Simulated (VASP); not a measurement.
# A VASP study of YSi2Ni2 (PBEsol): structure first, properties next, part 7 of 8

Wanted: the relaxed cell of YSi2Ni2 and its properties. The start is a cell from a database of measured crystal structures.

VASP 6.6.1, plane waves and PAW; the level of theory is named at each step.

Still holding for the runs below: This run allows spin, but its moments start at zero, where symmetry between the spins tends to hold them, although Ni can carry a moment. Its electron count is odd, so without a moment it is a metal by construction.

So far. Step 11 (Bands along the symmetry lines (PBEsol)): There is no gap at this level. Step 12 (Density of states (PBEsol)): The finer mesh and the other smearing move the Fermi level by +0.01 eV from the 6×6×6 run, a small shift, which tests the Fermi level alone. Of the states within 0.3 eV of the Fermi level, the largest shares in the PAW spheres are Ni d 48 %, Y d 13 % and Si p 7 %. The rest lies in smaller channels or between the spheres. The relaxed cell has a = 3.935, c = 9.397 Å (conventional setting).

## Step 13: Field gradients at the nuclei (PBEsol)

Level of this step: PBEsol, zero-moment start; plane waves and PAW (Y_sv, Si, Ni) (VASP).

Field gradients probe how far the charge around each nucleus departs from cubic symmetry; LASPH keeps the non-spherical terms inside the spheres.

INCAR reads:

```
SYSTEM = YSi2Ni2
PREC = Accurate
ENCUT = 400
EDIFF = 1E-07
NELM = 100
ISMEAR = 1
SIGMA = 0.2
LREAL = .FALSE.
ALGO = Normal
GGA = PS
NBANDS = 28
ISPIN = 2
MAGMOM = 0 0 0 0 0
LASPH = .TRUE.
LMAXMIX = 4
LORBIT = 11
LWAVE = .FALSE.
LCHARG = .FALSE.
KPAR = 8
LEFG = .TRUE.
```

POSCAR reads:

```
YSi2Ni2
1.0
   -3.9350281853      0.0000000000      0.0000000000
    0.0000000000      3.9350281853      0.0000000000
    1.9675140927     -1.9675140927     -4.6983709717
Y Si Ni
1 2 2
Direct
    0.0000000000      0.0000000000      0.0000000000
    0.6279947127      0.6279947127      0.2559894255
    0.3720052873      0.3720052873      0.7440105745
    0.7500000000      0.2500000000      0.5000000000
    0.2500000000      0.7500000000      0.5000000000
```

KPOINTS reads:

```
Automatic mesh
0
Gamma
6 6 6
0 0 0
```

Potentials, in the order of the species: Y_sv, Si and Ni (PBE family, release 64).

Started as:

```console
$ mpirun -np 8 vasp_std
```

Log:

```text
[... set-up lines as in an earlier step ...]
 entering main loop
       N       E                     dE             d eps       ncg     rms          rms(c)
DAV:   1     0.211896799175E+03    0.21190E+03   -0.14921E+04  3360   0.126E+03
DAV:   2    -0.247834979328E+02   -0.23668E+03   -0.22779E+03  3408   0.310E+02
DAV:   3    -0.391896388750E+02   -0.14406E+02   -0.13996E+02  4080   0.828E+01
DAV:   4    -0.398618626449E+02   -0.67222E+00   -0.66725E+00  5428   0.153E+01
DAV:   5    -0.398737843646E+02   -0.11922E-01   -0.11912E-01  4276   0.178E+00    0.416E+01
DAV:   6    -0.491128745088E+02   -0.92391E+01   -0.10226E+02  3984   0.151E+02    0.358E+01
DAV:   7    -0.351061260554E+02    0.14007E+02   -0.39201E+01  4260   0.100E+02    0.156E+01
DAV:   8    -0.359966728838E+02   -0.89055E+00   -0.79112E+00  5328   0.268E+01    0.160E+01
DAV:   9    -0.352422422275E+02    0.75443E+00   -0.34918E+00  4412   0.262E+01    0.457E+00
DAV:  10    -0.352370959171E+02    0.51463E-02   -0.15297E-01  4508   0.366E+00    0.180E+00
DAV:  11    -0.352348857815E+02    0.22101E-02   -0.64552E-03  5056   0.515E-01    0.852E-01
DAV:  12    -0.352311932952E+02    0.36925E-02   -0.62045E-03  4992   0.105E+00    0.171E-01
DAV:  13    -0.352311780029E+02    0.15292E-04   -0.87053E-04  4036   0.160E-01    0.113E-01
DAV:  14    -0.352311547409E+02    0.23262E-04   -0.34978E-05  5268   0.608E-02    0.872E-02
DAV:  15    -0.352311211731E+02    0.33568E-04   -0.36992E-05  4932   0.799E-02    0.254E-02
DAV:  16    -0.352311168240E+02    0.43491E-05   -0.13791E-05  5372   0.359E-02    0.828E-03
DAV:  17    -0.352311166077E+02    0.21624E-06   -0.11977E-06  5084   0.868E-03    0.558E-03
DAV:  18    -0.352311164584E+02    0.14930E-06   -0.14153E-07  2064   0.530E-03    0.169E-03
DAV:  19    -0.352311164408E+02    0.17624E-07   -0.69712E-08  2008   0.149E-03
ion   1
     0.0000000     0.0000000     0.0000000    -0.7792337    -0.0000000    -0.0000000
     0.0000519     0.0000000     0.0000000    -0.7792337    -0.0000000    -0.0000000
     0.0000714     0.0000000     0.0000000    -0.7792337    -0.0000000    -0.0000000
     0.0000984     0.0000000     0.0000000    -0.7792337    -0.0000000    -0.0000000
     0.0001355     0.0000000     0.0000000    -0.7792337    -0.0000000    -0.0000000

     0.0000000    -0.0000000     0.0000001     7.5495227    -0.0000001    -0.0000000
     0.0000519    -0.0000000     0.0000001     7.5486938    -0.0000001    -0.0000000
     0.0000714    -0.0000000     0.0000001     7.5482441    -0.0000001    -0.0000000
     0.0000984    -0.0000000     0.0000001     7.5475237    -0.0000001    -0.0000000
     0.0001355    -0.0000000     0.0000001     7.5463754    -0.0000001    -0.0000000

ion   2
     0.0000000     0.0000000     0.0000000    -0.6092928    -0.0000000     0.0000000
     0.0000353     0.0000000     0.0000000    -0.6092928    -0.0000000     0.0000000
     0.0000487     0.0000000     0.0000000    -0.6092928    -0.0000000     0.0000000
     0.0000670     0.0000000     0.0000000    -0.6092928    -0.0000000     0.0000000
     0.0000923     0.0000000     0.0000000    -0.6092928    -0.0000000     0.0000000

     0.0000000     0.0000000     0.0000000   -15.8758067    -0.0000000     0.0000000
     0.0000353     0.0000000     0.0000000   -15.8757781    -0.0000000     0.0000000
     0.0000487     0.0000000     0.0000000   -15.8757604    -0.0000000     0.0000000
     0.0000670     0.0000000     0.0000000   -15.8757310    -0.0000000     0.0000000
     0.0000923     0.0000000     0.0000000   -15.8756822    -0.0000000     0.0000000

ion   3
     0.0000000     0.0000000     0.0000000    -0.6092928    -0.0000000     0.0000000
     0.0000353     0.0000000     0.0000000    -0.6092928    -0.0000000     0.0000000
     0.0000487     0.0000000     0.0000000    -0.6092928    -0.0000000     0.0000000
     0.0000670     0.0000000     0.0000000    -0.6092928    -0.0000000     0.0000000
     0.0000923     0.0000000     0.0000000    -0.6092928    -0.0000000     0.0000000

     0.0000000     0.0000000     0.0000000   -15.8758067    -0.0000000     0.0000000
     0.0000353     0.0000000     0.0000000   -15.8757781    -0.0000000     0.0000000
     0.0000487     0.0000000     0.0000000   -15.8757604    -0.0000000     0.0000000
     0.0000670     0.0000000     0.0000000   -15.8757310    -0.0000000     0.0000000
     0.0000923     0.0000000     0.0000000   -15.8756822    -0.0000000     0.0000000

ion   4
     0.0000000    -0.0000000     0.0000000    -0.3351206    -0.0000000    -0.0000000
     0.0000452    -0.0000000     0.0000000    -0.3351206    -0.0000000    -0.0000000
     0.0000622    -0.0000000     0.0000000    -0.3351206    -0.0000000    -0.0000000
     0.0000857    -0.0000000     0.0000000    -0.3351206    -0.0000000    -0.0000000
     0.0001180    -0.0000000     0.0000000    -0.3351206    -0.0000000    -0.0000000

     0.0000000    -0.0000000     0.0000000    -8.5684509    -0.0000000    -0.0000000
     0.0000452    -0.0000000     0.0000000    -8.5682659    -0.0000000    -0.0000000
     0.0000622    -0.0000000     0.0000000    -8.5681490    -0.0000000    -0.0000000
     0.0000857    -0.0000000     0.0000000    -8.5679515    -0.0000000    -0.0000000
     0.0001180    -0.0000000     0.0000000    -8.5676195    -0.0000000    -0.0000000

ion   5
     0.0000000    -0.0000000     0.0000000    -0.3351206    -0.0000000    -0.0000000
     0.0000452    -0.0000000     0.0000000    -0.3351206    -0.0000000    -0.0000000
     0.0000622    -0.0000000     0.0000000    -0.3351206    -0.0000000    -0.0000000
     0.0000857    -0.0000000     0.0000000    -0.3351206    -0.0000000    -0.0000000
     0.0001180    -0.0000000     0.0000000    -0.3351206    -0.0000000    -0.0000000

     0.0000000    -0.0000000     0.0000000    -8.5684509    -0.0000000    -0.0000000
     0.0000452    -0.0000000     0.0000000    -8.5682659    -0.0000000    -0.0000000
     0.0000622    -0.0000000     0.0000000    -8.5681490    -0.0000000    -0.0000000
     0.0000857    -0.0000000     0.0000000    -8.5679515    -0.0000000    -0.0000000
     0.0001180    -0.0000000     0.0000000    -8.5676195    -0.0000000    -0.0000000

   1 F= -.35231116E+02 E0= -.35233085E+02  d E =0.590499E-02  mag=    -0.0000
```

Elapsed: 54 s, on 8 MPI ranks of Intel Xeon Platinum 8259CL at 2.50GHz (Skylake/Cascade Lake), shared host; peak memory 2.1 GiB; 7 min of CPU time.

OUTCAR, selected parts (step 13):

```text
   NELECT =      39.0000    total number of electrons

 E-fermi :   7.9856

 spin component 1
 k-point     1 :       0.0000    0.0000    0.0000
  band No.  band energies     occupation
    ...
     16       6.4926      1.00000
     17       6.6548      1.00000
     18       6.6548      1.00000
     19       7.1322      1.00000
     20       7.4390      1.00038
     21       9.8807     -0.00000
     22       9.8807     -0.00000
     23      11.0590     -0.00000
     24      11.5645     -0.00000
     25      12.5901      0.00000
    ...

 k-point     2 :       0.1667    0.0000    0.0000
  band No.  band energies     occupation
    ...
     16       6.3778      1.00000
     17       6.3889      1.00000
     18       6.5950      1.00000
     19       7.4058      1.00016
     20       7.6201      1.01341
     21       9.0777     -0.00000
     22       9.8418     -0.00000
     23      11.7968     -0.00000
     24      12.3437      0.00000
     25      12.7163      0.00000
    ...

  Total       -0.0188731     -0.0188731      0.0257970      0.0000000      0.0000000     -0.0000000
  in kB       -0.4156338     -0.4156338      0.5681162      0.0000000      0.0000000     -0.0000000
  external PRESSURE =      -0.0877171 kB  Pullay stress =       0.0000000 kB

 POSITION                                       TOTAL-FORCE (eV/Angst)
 -----------------------------------------------------------------------------------
      0.00000      0.00000      0.00000         0.000000     -0.000000      0.000000
     -1.96751      1.96751     -1.20273        -0.000000      0.000000      0.003885
     -0.00000      0.00000     -3.49564         0.000000     -0.000000     -0.003885
     -1.96751     -0.00000     -2.34919        -0.000000     -0.000000      0.000000
      0.00000      1.96751     -2.34919         0.000000      0.000000      0.000000
 -----------------------------------------------------------------------------------
    total drift:                               -0.000000      0.000000     -0.000000

  FREE ENERGIE OF THE ION-ELECTRON SYSTEM (eV)
  ---------------------------------------------------
  free  energy   TOTEN  =       -35.2311164408 eV

  energy  without entropy=      -35.2370214314  energy(sigma->0) =      -35.23308477

 Electric field gradients after diagonalization (V/A^2)
 (convention: |V_zz| > |V_xx| > |V_yy|)
----------------------------------------------------------------------
 ion       V_xx      V_yy      V_zz     asymmetry (V_yy - V_xx)/ V_zz
----------------------------------------------------------------------
   1       4.947     4.947    -9.894       0.000
   2     -10.221   -10.221    20.442       0.000
   3     -10.221   -10.221    20.442       0.000
   4      -5.099    -5.097    10.196       0.000
   5      -5.099    -5.097    10.196       0.000
----------------------------------------------------------------------

 magnetization (x)
# of ion       s       p       d       f       tot
--------------------------------------------------
    1        0.000  -0.000  -0.000   0.000  -0.000
    2        0.000  -0.000   0.000   0.000  -0.000
    3        0.000  -0.000   0.000   0.000  -0.000
    4        0.000   0.000   0.000   0.000   0.000
    5        0.000   0.000   0.000   0.000   0.000
--------------------------------------------------
tot          0.000   0.000  -0.000   0.000   0.000

[... 9 parts as in an earlier step ...]

[... 8 further parts left out ...]
```

This step gave:

| Quantity | Value |
| --- | --- |
| SCF cycles | 19 |
| bands | 28 |
| irreducible k-points | 30 |
| Fermi energy | 7.986 eV |
| pressure | -0.008772 GPa |

Electric field gradients, by row:

```tsv
atom	Vxx (V/Å²)	Vyy (V/Å²)	Vzz (V/Å²)	asymmetry
Y1	4.947	4.947	-9.894	0
Si2	-10.22	-10.22	20.44	0
Si3	-10.22	-10.22	20.44	0
Ni4	-5.099	-5.097	10.2	0
Ni5	-5.099	-5.097	10.2	0
```

The largest gradient, 20.44 V/Å², sits on Si2 and like sites; the stable nuclei of Si have no quadrupole moment in their ground state, so NMR and NQR don't see it.

## Step 14: Optical spectrum (PBEsol)

LOPTICS sums transitions from filled to empty bands. The mesh is finer than in the run before. NBANDS is raised for it.

Edit INCAR of step 13 so:

```diff
@@ -3,3 +3,3 @@
 ENCUT = 400
-EDIFF = 1E-07
+EDIFF = 1E-06
 NELM = 100
@@ -10,3 +10,3 @@
 GGA = PS
-NBANDS = 28
+NBANDS = 59
 ISPIN = 2
@@ -19,2 +19,4 @@
 KPAR = 8
-LEFG = .TRUE.
+LOPTICS = .TRUE.
+NEDOS = 1500
+CSHIFT = 0.1
```

POSCAR is that of step 13.

KPOINTS reads:

```
Automatic mesh
0
Gamma
9 9 9
0 0 0
```

Started as:

```console
$ mpirun -np 8 vasp_std
```

Log:

```text
[... set-up lines as in an earlier step ...]
 entering main loop
       N       E                     dE             d eps       ncg     rms          rms(c)
DAV:   1     0.217506196579E+03    0.21751E+03   -0.11681E+04 17788   0.598E+02
DAV:   2    -0.173075749166E+02   -0.23481E+03   -0.20982E+03 17884   0.181E+02
DAV:   3    -0.392575759973E+02   -0.21950E+02   -0.20451E+02 20212   0.532E+01
DAV:   4    -0.398585137487E+02   -0.60094E+00   -0.59620E+00 21391   0.848E+00
DAV:   5    -0.398703603721E+02   -0.11847E-01   -0.11841E-01 21408   0.121E+00    0.415E+01
DAV:   6    -0.496508718919E+02   -0.97805E+01   -0.40526E+01 23654   0.717E+01    0.348E+01
DAV:   7    -0.353344072802E+02    0.14316E+02   -0.16378E+01 23491   0.463E+01    0.180E+01
DAV:   8    -0.359262128489E+02   -0.59181E+00   -0.19689E+00 26564   0.110E+01    0.147E+01
DAV:   9    -0.353330578170E+02    0.59316E+00   -0.19112E+00 24130   0.139E+01    0.395E+00
DAV:  10    -0.352489967373E+02    0.84061E-01   -0.80867E-02 26836   0.268E+00    0.198E+00
DAV:  11    -0.352303238065E+02    0.18673E-01   -0.13348E-02 27881   0.949E-01    0.796E-01
DAV:  12    -0.352259036962E+02    0.44201E-02   -0.60528E-03 29365   0.634E-01    0.155E-01
DAV:  13    -0.352259858844E+02   -0.82188E-04   -0.11585E-03 20130   0.973E-02    0.138E-01
DAV:  14    -0.352259702751E+02    0.15609E-04   -0.13046E-05 27709   0.263E-02    0.892E-02
DAV:  15    -0.352259652432E+02    0.50319E-05   -0.43395E-06 21561   0.873E-03    0.261E-02
DAV:  16    -0.352259631193E+02    0.21239E-05   -0.11067E-06 16171   0.952E-03    0.137E-02
DAV:  17    -0.352259625702E+02    0.54907E-06   -0.45556E-07 10421   0.566E-03
   1 F= -.35225963E+02 E0= -.35226809E+02  d E =0.253801E-02  mag=    -0.0000
 optical routines
 imaginary and real dielectric function
 recalculating local potential from charge density
 direction            1
 direction            2
 direction            3
```

It took 2.1 min on 8 MPI ranks; peak memory 6.2 GiB.

OUTCAR, selected parts (step 14):

```text
   k-points           NKPTS =     75   k-points in BZ     NKDIM =     75   number of bands    NBANDS=     59

   NELECT =      39.0000    total number of electrons

 E-fermi :   7.9774

 spin component 1
 k-point     1 :       0.0000    0.0000    0.0000
  band No.  band energies     occupation
    ...
     16       6.4760      1.00000
     17       6.6483      1.00000
     18       6.6483      1.00000
     19       7.1118      1.00000
     20       7.4440      1.00053
     21       9.8813     -0.00000
     22       9.8813     -0.00000
     23      11.0628     -0.00000
     24      11.5607     -0.00000
     25      12.5943      0.00000
    ...

 k-point     2 :       0.1111    0.0000   -0.0000
  band No.  band energies     occupation
    ...
     16       6.4440      1.00000
     17       6.4811      1.00000
     18       6.5587      1.00000
     19       7.3801      1.00010
     20       7.4137      1.00025
     21       9.3797     -0.00000
     22       9.8087     -0.00000
     23      11.7806     -0.00000
     24      11.9748     -0.00000
     25      12.3025      0.00000
    ...

  Total       -0.0740807     -0.0740807      0.1803917      0.0000000      0.0000000     -0.0000000
  in kB       -1.6314456     -1.6314456      3.9726850      0.0000000      0.0000000     -0.0000000
  external PRESSURE =       0.2365979 kB  Pullay stress =       0.0000000 kB

 POSITION                                       TOTAL-FORCE (eV/Angst)
 -----------------------------------------------------------------------------------
      0.00000      0.00000      0.00000        -0.000000      0.000000      0.000000
     -1.96751      1.96751     -1.20273        -0.000000      0.000000      0.041696
     -0.00000      0.00000     -3.49564         0.000000     -0.000000     -0.041696
     -1.96751     -0.00000     -2.34919         0.000000      0.000000      0.000000
      0.00000      1.96751     -2.34919         0.000000     -0.000000      0.000000
 -----------------------------------------------------------------------------------
    total drift:                               -0.000000      0.000000     -0.000000

  FREE ENERGIE OF THE ION-ELECTRON SYSTEM (eV)
  ---------------------------------------------------
  free  energy   TOTEN  =       -35.2259625702 eV

  energy  without entropy=      -35.2285005755  energy(sigma->0) =      -35.22680857

 plasma frequency squared (from intraband transitions) (eV^2)
  --------------------------------------------------------------------------------------
      20.045       0.000      -0.000
       0.000      20.045       0.000
      -0.000       0.000      30.593

 magnetization (x)
# of ion       s       p       d       f       tot
--------------------------------------------------
    1        0.000   0.000  -0.000  -0.000   0.000
    2       -0.000  -0.000   0.000   0.000  -0.000
    3       -0.000  -0.000   0.000   0.000  -0.000
    4       -0.000  -0.000  -0.000   0.000  -0.000
    5       -0.000  -0.000  -0.000   0.000  -0.000
--------------------------------------------------
tot          0.000   0.000  -0.000  -0.000   0.000

[... 7 parts as in an earlier step ...]

[... 9 further parts left out ...]
```

These are independent-particle spectra without excitons or local fields, and fine structure depends on the mesh and on CSHIFT. The intraband (Drude) part is not in this spectrum.

This step gave:

```yaml
scf_cycles: 17
bands: 59
irreducible_k_points: 75
fermi_energy: 7.977 eV
pressure: 0.02366 GPa
```

The imaginary dielectric function has structure finer than the step of the table below, so its rows give means over 0.5 eV, whole bins alone (the curve runs from 0 to 25.0 eV). Peaks (eV: height): xx 0.63: 43.9; zz 0.23: 115.

Table of imaginary dielectric function by photon energy; means over each step:

```tsv
photon energy (eV)	xx	zz
0.5	37.2	59.9
1.0	29.7	18.2
1.5	15.4	8.84
2.0	11.8	5.95
2.5	10.7	7.33
3.0	11.1	9.24
3.5	10.3	9.17
4.0	9.04	9.79
4.5	9.11	8.43
5.0	9.35	8.21
5.5	9.51	9.20
6.0	8.90	10.3
6.5	8.04	8.16
7.0	7.87	7.17
7.5	7.12	5.98
8.0	6.22	5.30
8.5	4.60	4.57
9.0	3.31	3.96
9.5	3.08	3.16
10.0	2.18	2.70
10.5	1.90	2.14
11.0	1.57	1.71
11.5	1.48	1.53
12.0	1.34	1.14
12.5	1.34	0.986
13.0	1.14	0.842
13.5	0.997	0.748
14.0	0.993	0.772
14.5	0.921	0.790
15.0	0.784	0.727
15.5	0.645	0.604
16.0	0.623	0.550
16.5	0.554	0.562
17.0	0.518	0.521
17.5	0.484	0.459
18.0	0.465	0.448
18.5	0.435	0.412
19.0	0.382	0.390
19.5	0.350	0.399
20.0	0.311	0.367
20.5	0.288	0.308
21.0	0.272	0.271
21.5	0.285	0.296
22.0	0.520	0.517
22.5	0.557	0.622
23.0	0.513	0.587
23.5	0.450	0.506
24.0	0.533	0.585
24.5	0.726	0.816
```

Real dielectric function against photon energy:

```tsv
photon energy (eV)	xx	zz
0	82.4	182
1	3.08	-8.00
2	6.49	5.79
3	5.33	5.78
4	3.92	3.64
5	2.73	3.58
6	0.0899	0.606
7	-0.652	-1.29
8	-3.08	-2.24
9	-2.78	-2.52
10	-2.30	-2.13
11	-1.52	-1.69
12	-1.02	-1.24
13	-0.823	-0.728
14	-0.544	-0.306
15	-0.484	-0.233
16	-0.189	-0.0539
17	-0.0271	0.0847
18	0.121	0.269
19	0.232	0.380
20	0.388	0.442
21	0.589	0.664
22	0.880	0.990
23	0.717	0.760
24	1.00	1.05
```

(Part 7 of 8 ends here.)

[Lines on the potential files, build, host, timing and source positions are cut from VASP's logs without a mark.]

[Logs are printed without paths, hosts, clocks, repeated set-up lines and the standing remarks that a program may print on its own settings, such as how far it seeks lower states.]

[Hosts, paths, dates, database ids (printed as entryN), source tags and the programs' standing remarks are cut or masked in the printed files.]

[A measured line is paired with the nearest computed mode of its activity, which favours agreement.]

[In band tables of VASP the shares of atoms and orbitals are scaled to a sum of 1 inside the atoms' spheres.]
